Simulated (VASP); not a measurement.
Take ZnTe (zinc blende), from the solid elements, with no thermal terms, in VASP with PAW potentials, and its formation energy.   

One run gives -0.572 eV/atom. Which level is it?
A) PBE
B) LDA
C) PBEsol
D) r2SCAN

D, r2SCAN.  The others give -0.394 (LDA), -0.398 (PBEsol), -0.470 (PBE).

Only levels that ran to the end are used. Left out are those held back, GW runs whose mesh misses a band edge, hybrids' fits of cells that aren't cubic and levels without matching references; a question may draw on a part of the rest.
